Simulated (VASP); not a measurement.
A VASP calculation is set up with these files.

**INCAR**
```
SYSTEM = Sn
PREC = Accurate
ENCUT = 400
EDIFF = 1E-6
NELM = 100
ALGO = Normal
LREAL = .FALSE.
LASPH = .TRUE.
ISMEAR = 1
SIGMA = 0.1
GGA = PE
LMAXMIX = 4
LWAVE = .FALSE.
LCHARG = .FALSE.
ISIF = 2
```

POSCAR:
```
Sn
1
   -2.9150000000     2.9150000000     1.5900000000
    2.9150000000    -2.9150000000     1.5900000000
    2.9150000000     2.9150000000    -1.5900000000
Sn
2
Direct
  0.2500000000   0.7500000000   0.5000000000
  0.0000000000   0.0000000000   0.0000000000
```

KPOINTS:
```
Automatic mesh
0
Monkhorst-Pack
10 9 5
0 0 0
```

POTCAR, in this order: Sn_d (PBE.64 set). Program: vasp_std.

### Question
One choice in this input is risky. Which, and does it do harm here?

### Answer
The risk: the mesh has unequal divisions along equivalent axes and breaks the lattice's symmetry. Here it does some harm, mostly to the stress. Against a Γ-centred 10×10×10 mesh, the run (PBE GGA, plane waves, VASP's PBE PAW potentials (set 64)) gives nearly the same energy (-3.7912 against -3.7936 eV/atom) and pressure (2.59 against 2.61 GPa), but the stress along the tetragonal axis is 2.47 instead of 2.02 GPa.
### OSZICAR
```
       N       E                     dE             d eps       ncg     rms          rms(c)
DAV:   1     0.186926122288E+03    0.18693E+03   -0.13125E+04  8108   0.209E+03
DAV:   2     0.874191987243E+01   -0.17818E+03   -0.17622E+03  8130   0.407E+02
DAV:   3    -0.714554460123E+01   -0.15887E+02   -0.15730E+02  9338   0.131E+02
DAV:   4    -0.758686068088E+01   -0.44132E+00   -0.44036E+00  9336   0.241E+01
DAV:   5    -0.760325368967E+01   -0.16393E-01   -0.16397E-01 10828   0.412E+00    0.240E+00
DAV:   6    -0.758659832913E+01    0.16655E-01   -0.33717E-02 10520   0.290E+00    0.134E+00
DAV:   7    -0.758222388816E+01    0.43744E-02   -0.21543E-02 10474   0.226E+00    0.166E-01
DAV:   8    -0.758213478526E+01    0.89103E-04   -0.20100E-03  9412   0.670E-01    0.349E-02
DAV:   9    -0.758214365791E+01   -0.88726E-05   -0.57083E-05 10148   0.793E-02    0.135E-02
DAV:  10    -0.758214182936E+01    0.18285E-05   -0.67616E-06  9258   0.375E-02    0.191E-03
DAV:  11    -0.758214188373E+01   -0.54368E-07   -0.27237E-07  4342   0.760E-03
   1 F= -.75821419E+01 E0= -.75823008E+01  d E =0.476699E-03
```

The compound is Sn in the beta structure. The cell was not relaxed at this level.
